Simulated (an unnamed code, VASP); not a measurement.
# Cross-check of Al2Se3 (alpha-Al2Se3 ferroelectric layer bilayer, AA) between VASP and the unnamed code, part 2 of 2

Aim: how closely do two programs agree when they are given the same cell, functional and k mesh? Of the first pair: The structure shown is the start of the unnamed-code relaxation below; VASP solves that cell, so the two are compared at the walk's first step.

VASP 6.6.1 and the unnamed code.

So far: Set-up; the unnamed code: relaxation, PBE with D4.

### 3. VASP: single point, PBE with D4, start cell, pair 1

Level of this step: PBE with D4; plane waves and PAW (Se, Al) (VASP).

The same cell, functional, mesh and smearing now go to VASP, with its own data sets.

Lines of VASP's logs that name or quote its potential files are left out.

INCAR reads:

```
SYSTEM = Al2Se3
PREC = Accurate
ENCUT = 400
EDIFF = 1E-06
NELM = 120
ISMEAR = -1
SIGMA = 0.05
LREAL = .FALSE.
ALGO = Normal
GGA = PE
IVDW = 13
NBANDS = 34
LORBIT = 11
LWAVE = .FALSE.
LCHARG = .FALSE.
ISIF = 2
LDIPOL = .TRUE.
IDIPOL = 3
DIPOL = 0.5 0.5 0.501
LVHAR = .TRUE.
LASPH = .TRUE.
GGA_COMPAT = .FALSE.
EFERMI = MIDGAP
NELMDL = -8
KPAR = 2
```

POSCAR reads:

```
Al2Se3
1.0
    3.7900000000      0.0000000000      0.0000000000
   -1.8950000000      3.2822360000      0.0000000000
    0.0000000000      0.0000000000     63.6242370000
Se Al
6 4
Direct
    0.0000000000      0.0000000000      0.3717136914
    0.3333334349      0.6666668698      0.4295530805
    0.0000000000      0.0000000000      0.4756382069
    0.0000000000      0.0000000000      0.5243617774
    0.3333334349      0.6666668698      0.5822011665
    0.0000000000      0.0000000000      0.6282863086
    0.3333334349      0.6666668698      0.3916744338
    0.6666667174      0.3333334349      0.4559916058
    0.3333334349      0.6666668698      0.5443225197
    0.6666667174      0.3333334349      0.6086397075
```

KPOINTS reads:

```
Automatic mesh
0
Gamma
12 12 1
0 0 0
```

PAW data sets: Se and Al (PBE family, release 64).

Started as:

```console
$ mpirun -np 2 vasp_std
```

Numbers of over 12 decimals in the logs are rounded to 6 here.

The log of the run:

```text
[banner, memory and clock lines left out]
running    2 mpi-ranks, on    1 nodes
 distrk:  each k-point on    1 cores,    2 groups
 distr:  one band on    1 cores,    1 groups

 POSCAR found type information on POSCAR SeAl
 POSCAR found :  2 types and      10 ions
 LDA part: xc-table for (Slater+PW92), standard interpolation
|                                                                             |
|           W    W    AA    RRRRR   N    N  II  N    N   GGGG   !!!           |
|           W    W   A  A   R    R  NN   N  II  NN   N  G    G  !!!           |
|           W    W  A    A  R    R  N N  N  II  N N  N  G       !!!           |
|           W WW W  AAAAAA  RRRRR   N  N N  II  N  N N  G  GGG   !            |
|           WW  WW  A    A  R   R   N   NN  II  N   NN  G    G                |
|           W    W  A    A  R    R  N    N  II  N    N   GGGG   !!!           |
|                                                                             |
|     One of the lattice vectors is very long (>50 A), but AMIN is rather     |
|     large. This can spoil convergence since charge sloshing might occur     |
|     along the long lattice vector. If problems with convergence are         |
|     observed, try to decrease AMIN to a smaller value (e.g. 0.01).          |
|     Note: This warning only applies if the self-consistency cycle is        |
|     used.                                                                   |
|                                                                             |

 POSCAR, INCAR and KPOINTS ok, starting setup
 FFT: planning ... GRIDC
 FFT: planning ... GRID_SOFT
 FFT: planning ... GRID
 WAVECAR not read
 entering main loop
       N       E                     dE             d eps       ncg     rms          rms(c)
DAV:   1     0.325284545406E+03    0.32528E+03   -0.12695E+04  1332   0.803E+02
DAV:   2     0.903601970053E+01   -0.31625E+03   -0.30189E+03  1978   0.170E+02
DAV:   3    -0.425740140620E+02   -0.51610E+02   -0.50818E+02  1586   0.737E+01
DAV:   4    -0.447237522896E+02   -0.21497E+01   -0.21427E+01  1632   0.184E+01
DAV:   5    -0.447912263599E+02   -0.67474E-01   -0.67445E-01  1712   0.305E+00
DAV:   6    -0.447935010236E+02   -0.22747E-02   -0.22744E-02  1808   0.613E-01
DAV:   7    -0.447935839107E+02   -0.82887E-04   -0.82885E-04  1928   0.102E-01
DAV:   8    -0.447935855977E+02   -0.16870E-05   -0.16868E-05  1624   0.133E-02    0.841E+00
DAV:   9    -0.437122158953E+02    0.10814E+01   -0.10313E+00  1746   0.929E+00    0.554E+00
DAV:  10    -0.436971485599E+02    0.15067E-01   -0.26692E+00  1584   0.543E+00    0.161E+00
DAV:  11    -0.436390429993E+02    0.58106E-01   -0.21969E-01  1672   0.343E+00    0.745E-01
DAV:  12    -0.436330154277E+02    0.60276E-02   -0.11710E-01  1688   0.380E+00    0.390E-01
DAV:  13    -0.436285561205E+02    0.44593E-02   -0.32972E-02  1702   0.176E+00    0.199E-01
DAV:  14    -0.436276564269E+02    0.89969E-03   -0.13696E-02  1648   0.761E-01    0.130E-01
[...]
DAV:  24    -0.436282698935E+02   -0.34117E-04   -0.21439E-06  1292   0.739E-03    0.177E-03
DAV:  25    -0.436283008250E+02   -0.30931E-04   -0.22792E-06  1246   0.413E-03    0.968E-04
DAV:  26    -0.436283101145E+02   -0.92895E-05   -0.24813E-07  1126   0.175E-03    0.996E-04
DAV:  27    -0.436283208936E+02   -0.10779E-04   -0.12068E-07  1026   0.119E-03    0.652E-04
DAV:  28    -0.436283282076E+02   -0.73139E-05   -0.17883E-07  1050   0.197E-03    0.432E-04
DAV:  29    -0.436283304574E+02   -0.22498E-05   -0.64979E-08  1008   0.889E-04    0.448E-04
DAV:  30    -0.436283344354E+02   -0.39780E-05   -0.46039E-08   978   0.660E-04    0.316E-04
DAV:  31    -0.436283348885E+02   -0.45306E-06   -0.10019E-08  1046   0.634E-04
   1 F= -.46632082E+02 E0= -.46631394E+02  d E =-.137413E-02
```

From OUTCAR (step 3):

```text
ion  position               nearest neighbor table
   1  0.000  0.000  0.372-   7 2.53   7 2.53   7 2.53
   2  0.333  0.667  0.430-   7 2.41   8 2.76   8 2.76   8 2.76
   3  0.000  0.000  0.476-   8 2.52   8 2.52   8 2.52
   4  0.000  0.000  0.524-   9 2.53   9 2.53   9 2.53
   5  0.333  0.667  0.582-   9 2.41  10 2.76  10 2.76  10 2.76
   6  0.000  0.000  0.628-  10 2.52  10 2.52  10 2.52
   7  0.333  0.667  0.392-   2 2.41   1 2.53   1 2.53   1 2.53
   8  0.667  0.333  0.456-   3 2.52   3 2.52   3 2.52   2 2.76   2 2.76   2 2.76
   9  0.333  0.667  0.544-   5 2.41   4 2.53   4 2.53   4 2.53
  10  0.667  0.333  0.609-   6 2.52   6 2.52   6 2.52   5 2.76   5 2.76   5 2.76

  LATTYP: Found a hexagonal cell.
 ALAT       =     3.7900000000
 C/A-ratio  =    16.7873976253

 Subroutine GETGRP returns: Found  6 space group operations
 (whereof  6 operations were pure point group operations)

The static configuration has the point symmetry C_3v.

 Found     19 irreducible k-points:

   k-points           NKPTS =     19   k-points in BZ     NKDIM =     19   number of bands    NBANDS=     34

   dimension x,y,z NGX =    28 NGY =   28 NGZ =  420
   dimension x,y,z NGXF=    56 NGYF=   56 NGZF=  840

   ENCUT  =  400.0 eV  29.40 Ry    5.42 a.u.   6.18  6.18103.76*2*pi/ulx,y,z

   NELECT =      48.0000    total number of electrons

 k-points in reciprocal lattice and weights: Automatic mesh
   0.00000000  0.00000000  0.00000000       0.007
   0.08333333  0.00000000  0.00000000       0.042
   0.16666667  0.00000000  0.00000000       0.042
   0.25000000  0.00000000  0.00000000       0.042
   0.33333333  0.00000000  0.00000000       0.042
   0.41666667  0.00000000  0.00000000       0.042
   0.50000000  0.00000000  0.00000000       0.021
   0.08333333  0.08333333  0.00000000       0.042
   0.16666667  0.08333333  0.00000000       0.083
[...]
0.33333333  0.25000000  0.00000000       0.083
   0.33333333  0.33333333  0.00000000       0.014

 dipolmoment           0.000000      0.000000      0.179400 electrons x Angstroem

 average (electrostatic) potential at core
       1 -61.8066       2 -60.8654       3 -60.6334       4 -60.6711       5 -59.6030
       6 -59.2515       7 -84.6229       8 -83.9484       9 -83.4343      10 -82.6204

 E-fermi :  -1.9672

 k-point     1 :       0.0000    0.0000    0.0000
  band No.  band energies     occupation
    ...
     20      -3.3542      2.00000
     21      -2.5294      1.99997
     22      -2.5294      1.99997
     23      -2.2223      1.98792
     24      -2.2223      1.98792
     25      -1.7228      0.01496
     26      -0.7411      0.00000
     27      -0.0980      0.00000
     28       0.3341      0.00000
     29       0.6727      0.00000
    ...

 k-point     2 :       0.0833    0.0000    0.0000
  band No.  band energies     occupation
    ...
     20      -3.3187      2.00000
     21      -3.0507      2.00000
     22      -2.7311      2.00000
     23      -2.5071      1.99996
     24      -2.1684      1.96487
     25      -1.3759      0.00001
     26      -0.3446      0.00000
     27       0.2223      0.00000
     28       0.5662      0.00000
     29       0.8774      0.00000
    ...

 k-point     3 :       0.1667    0.0000    0.0000
  band No.  band energies     occupation
    ...
     20      -3.4978      2.00000
     21      -3.3335      2.00000
     22      -3.0911      2.00000
     23      -3.0303      2.00000
     24      -2.1918      1.97787
     25      -0.9409      0.00000
     26      -0.1868      0.00000
     27       0.3372      0.00000
     28       0.5250      0.00000
     29       1.1240      0.00000
    ...

  DFT-D4 for vdW energy calculation

  Edisp (eV):   -3.00375

  Total      -5.43236    -5.43236    -8.75954    -0.00000    -0.00000     0.00000
  in kB     -10.99684   -10.99684   -17.73210    -0.00000    -0.00000     0.00000
  external pressure =      -13.24 kB  Pullay stress =        0.00 kB

  energy-cutoff  :      400.00
  volume of cell :      791.46
      direct lattice vectors                 reciprocal lattice vectors
     3.790000000  0.000000000  0.000000000     0.263852243  0.152335176  0.000000000
    -1.895000000  3.282236000  0.000000000     0.000000000  0.304670353  0.000000000
     0.000000000  0.000000000 63.624237000     0.000000000  0.000000000  0.015717281

 POSITION                                       TOTAL-FORCE (eV/Angst)
 -----------------------------------------------------------------------------------
      0.00000      0.00000     23.65000         0.000000      0.000000      1.142221
      0.00000      2.18816     27.32999        -0.000000      0.000000     -0.144764
      0.00000      0.00000     30.26212         0.000000     -0.000000     -1.057564
      0.00000      0.00000     33.36212         0.000000     -0.000000      1.716317
      0.00000      2.18816     37.04210        -0.000000      0.000000     -0.143253
      0.00000      0.00000     39.97424         0.000000      0.000000     -0.476231
      0.00000      2.18816     24.91999         0.000000     -0.000000     -0.194775
      1.89500      1.09408     29.01212         0.000000      0.000000     -0.487552
      0.00000      2.18816     34.63210         0.000000      0.000000     -0.023329
      1.89500      1.09408     38.72424         0.000000      0.000000     -0.331070
 -----------------------------------------------------------------------------------
    total drift:                               -0.000000     -0.000503     -0.000301

  FREE ENERGIE OF THE ION-ELECTRON SYSTEM (eV)
  ---------------------------------------------------
  free  energy   TOTEN  =       -46.6320815316 eV

  energy  without entropy=      -46.6307074051  energy(sigma->0) =      -46.63139447

 vacuum level on the upper side and lower side of the slab         4.027         1.417

 total charge
# of ion       s       p       d       tot
------------------------------------------
    1        1.463   2.367   0.024   3.855
    2        1.454   2.389   0.024   3.867
    3        1.469   2.384   0.028   3.881
    4        1.472   2.367   0.027   3.866
    5        1.454   2.389   0.024   3.867
    6        1.462   2.380   0.025   3.867
    7        0.391   0.316   0.000   0.707
    8        0.362   0.299   0.000   0.661
    9        0.391   0.316   0.000   0.707
   10        0.361   0.299   0.000   0.660
--------------------------------------------------
tot         10.278  15.505   0.154  25.937

[... 3 further parts left out ...]
```

### 4. Comparison

Known differences besides the potentials themselves: the unnamed code cuts the interaction across the vacuum, VASP repeats the sheet with a dipole correction (LDIPOL); the data sets hold 108 valence electrons in the unnamed code (on its default PAW (the set named soft_2) files) and 48 in VASP; the cutoff is 420 eV in the unnamed code and 400 eV in VASP. Total energies have different zeros and are not compared.

Forces (eV/Å; atoms numbered as in POSCAR):

```csv
atom,"unnamed code x, y, z","VASP x, y, z"
Se1,"0.000, 0.000, 1.147","0.000, 0.000, 1.142"
Se2,"0.000, 0.000, -0.149","0.000, 0.000, -0.145"
Se3,"0.000, 0.000, -1.063","0.000, 0.000, -1.058"
Se4,"0.000, 0.000, 1.719","0.000, 0.000, 1.716"
Se5,"0.000, 0.000, -0.152","0.000, 0.000, -0.143"
Se6,"0.000, 0.000, -0.483","0.000, 0.000, -0.476"
Al7,"0.000, 0.000, -0.187","0.000, 0.000, -0.195"
Al8,"0.000, 0.000, -0.483","0.000, 0.000, -0.488"
Al9,"0.000, 0.000, -0.019","0.000, 0.000, -0.023"
Al10,"0.000, 0.000, -0.330","0.000, 0.000, -0.331"
```

The forces differ by 3.2 meV/Å r.m.s., which is 0.7 % of the r.m.s. force of 0.448 eV/Å (both taken over all components). Where the cell holds vacuum, a pressure given here is an average over it and none of the material.

### 5. The unnamed code: relaxation, PBE with D4

This run makes the geometry at which the two programs are then compared.

The structure compared here is the end of the unnamed-code relaxation.

This is the run of step 2 again, met here at its other cell.

### 6. VASP: single point, PBE with D4, relaxed cell, pair 2

The same cell, functional, mesh and smearing now go to VASP, with its own data sets.

INCAR is that of step 3.

POSCAR reads:

```
Al2Se3
1.0
    3.7361480103      0.0000000000      0.0000000000
   -1.8680740051      3.2355990892      0.0000000000
    0.0000000000      0.0000000000     63.6242369205
Se Al
6 4
Direct
    0.0000000000      0.0000000000      0.3722995112
    0.3333333333      0.6666666667      0.4265705486
    0.0000000000      0.0000000000      0.4705686361
    0.0000000000      0.0000000000      0.5304362159
    0.3333333333      0.6666666667      0.5847136293
    0.0000000000      0.0000000000      0.6287558394
    0.3333333333      0.6666666667      0.3902214252
    0.6666666667      0.3333333333      0.4511507370
    0.3333333333      0.6666666667      0.5483503335
    0.6666666667      0.3333333333      0.6093156540
```

KPOINTS is that of step 3.

Started as:

```console
$ mpirun -np 2 vasp_std
```

The log of the run:

```text
[banner, memory and clock lines left out]
running    2 mpi-ranks, on    1 nodes
[...]
LDA part: xc-table for (Slater+PW92), standard interpolation
 [... a notice as in an earlier step ...]

 POSCAR, INCAR and KPOINTS ok, starting setup
[...]
entering main loop
       N       E                     dE             d eps       ncg     rms          rms(c)
DAV:   1     0.333307349874E+03    0.33331E+03   -0.12774E+04  1348   0.804E+02
DAV:   2     0.820059649547E+01   -0.32511E+03   -0.31087E+03  1976   0.172E+02
DAV:   3    -0.432752911775E+02   -0.51476E+02   -0.50898E+02  1620   0.743E+01
DAV:   4    -0.452782807081E+02   -0.20030E+01   -0.19968E+01  1608   0.179E+01
[...]
DAV:  31    -0.441348930025E+02   -0.69158E-05   -0.18086E-07   974   0.187E-03    0.471E-04
DAV:  32    -0.441348963440E+02   -0.33414E-05   -0.17451E-07  1016   0.298E-03    0.492E-04
DAV:  33    -0.441348965962E+02   -0.25225E-06   -0.45308E-08  1056   0.138E-03
   1 F= -.47239965E+02 E0= -.47237916E+02  d E =-.409667E-02
```

Parts of OUTCAR (step 6):

```text
  Edisp (eV):   -3.10507

  Total       0.03403     0.03403     0.08973     0.00000     0.00000    -0.00000
  in kB       0.07089     0.07089     0.18691     0.00000     0.00000    -0.00000
  external pressure =        0.11 kB  Pullay stress =        0.00 kB

 POSITION                                       TOTAL-FORCE (eV/Angst)
 -----------------------------------------------------------------------------------
      0.00000      0.00000     23.68727        -0.000000      0.000000     -0.007421
     -0.00000      2.15707     27.14023        -0.000000      0.000000      0.009554
      0.00000      0.00000     29.93957        -0.000000      0.000000      0.006891
      0.00000      0.00000     33.74860        -0.000000      0.000000     -0.003989
     -0.00000      2.15707     37.20196         0.000000      0.000000      0.011585
      0.00000      0.00000     40.00411        -0.000000      0.000000      0.009539
     -0.00000      2.15707     24.82754        -0.000000      0.000000     -0.011437
      1.86807      1.07853     28.70412        -0.000000      0.000000     -0.005191
     -0.00000      2.15707     34.88837         0.000000     -0.000000     -0.007951
      1.86807      1.07853     38.76724         0.000000     -0.000000     -0.001579
 -----------------------------------------------------------------------------------
    total drift:                               -0.000001     -0.000000      0.000528

  FREE ENERGIE OF THE ION-ELECTRON SYSTEM (eV)
  ---------------------------------------------------
  free  energy   TOTEN  =       -47.2399646478 eV

  energy  without entropy=      -47.2358679741  energy(sigma->0) =      -47.23791631

[... 1 part as in an earlier step ...]

[... 2 further parts left out ...]
[key lines of the parts left out:]
E-fermi :  -1.9008
```

### 7. Differences

What differs besides the data sets and the points named for the pairs above, as far as they apply: the data sets hold 108 valence electrons in the unnamed code (on its default PAW (the set named soft_2) files) and 48 in VASP. Total energies have different zeros and are not compared.

Compared:

```csv
quantity,unnamed code,VASP,difference
gap on the k mesh (eV),0.197,0.197,0.000
```

The largest component of a force difference here is 12 meV/Å. A gap on the mesh is an upper bound, since the band edges may lie between its points. Where the cell holds vacuum, a pressure given here is an average over it and none of the material.

### 8. What came out

- r.m.s. force difference (single point, PBE with D4, start cell, pair 1): 0.72 % of the r.m.s. force
- difference in gap on the k mesh (single point, PBE with D4, relaxed cell, pair 2): 1.5e-4 eV

The r.m.s. force difference is 0.72 % of the r.m.s. force (single point, PBE with D4, start cell, pair 1), within the 3 % picked in this series as the mark of a large difference. The data sets hold unlike numbers of valence electrons (108 in the unnamed code and 48 in VASP), so part of the differences may come from the potentials. Such differences can come from data sets, numerical settings and the points named under the comparisons, not from the functional's error against experiment.

[Lines on the potential files, build, host, timing and source positions are cut from VASP's logs without a mark.]

[Logs are printed without paths, hosts, clocks, repeated set-up lines and the standing remarks that a program may print on its own settings, such as how far it seeks lower states.]

[Hosts, paths, dates, database ids (printed as entryN), source tags and the programs' standing remarks are cut or masked in the printed files.]

[VASP runs that did not converge can be left out without a line of their own.]
